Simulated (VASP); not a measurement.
Data:

```yaml
crystal:
  lattice:
    - [0.00000, 2.02774, 2.02774]
    - [2.02774, 0.00000, 2.02774]
    - [2.02774, 2.02774, 0.00000]
  atoms:
    - { symbol: Li, position: [0.00000, 0.00000, 0.00000] }
    - { symbol: F, position: [0.50000, 0.50000, 0.50000] }
```

The numbers are results of PBE GGA, VASP's PBE PAW potentials (set 64) (plane waves; VASP 6.6.1), not measurements. Numerical set-up: 600 eV cut-off, 10×10×10 Γ-centred mesh, Gaussian smearing of 0.050 eV, potentials Li_sv F.

Stress in GPa, positive for a compressed cell; the cube axes lie along x, y and z, and the ions stay on their sites.

```tsv
strain	σxx	σyy	σzz
none	-0.14	-0.14	-0.14
εxx = +2.0 %, εyy = +2.0 %, εzz = +2.0 %	-3.75	-3.75	-3.75
εzz = +0.5 %	-0.37	-0.37	-0.70
```

Q: Fit C11 and C12 to these rows, and predict the stress for εxx = -3.0 %, εyy = -3.0 %, εzz = -3.0 %.

A: Least squares on Δσ_i = −C11 ε_i − C12 (ε_j + ε_k) over all components shown gives C11 = 104 GPa and C12 = 38 GPa, and so σxx, σyy, σzz = 5.28, 5.28, 5.28 GPa. The run gave 7.54, 7.54, 7.54 GPa; the difference is mostly non-linear: LiF stiffens when compressed and softens when stretched. The 2.0 % expansion is already outside the linear range and dominates the fit, so both fitted constants lie below the small-strain values that the 0.5 % row alone gives.

Left out are shears, moved atoms, failed runs and, from the fit, strains over 2.5 %.

The compound is LiF in the rock salt structure.
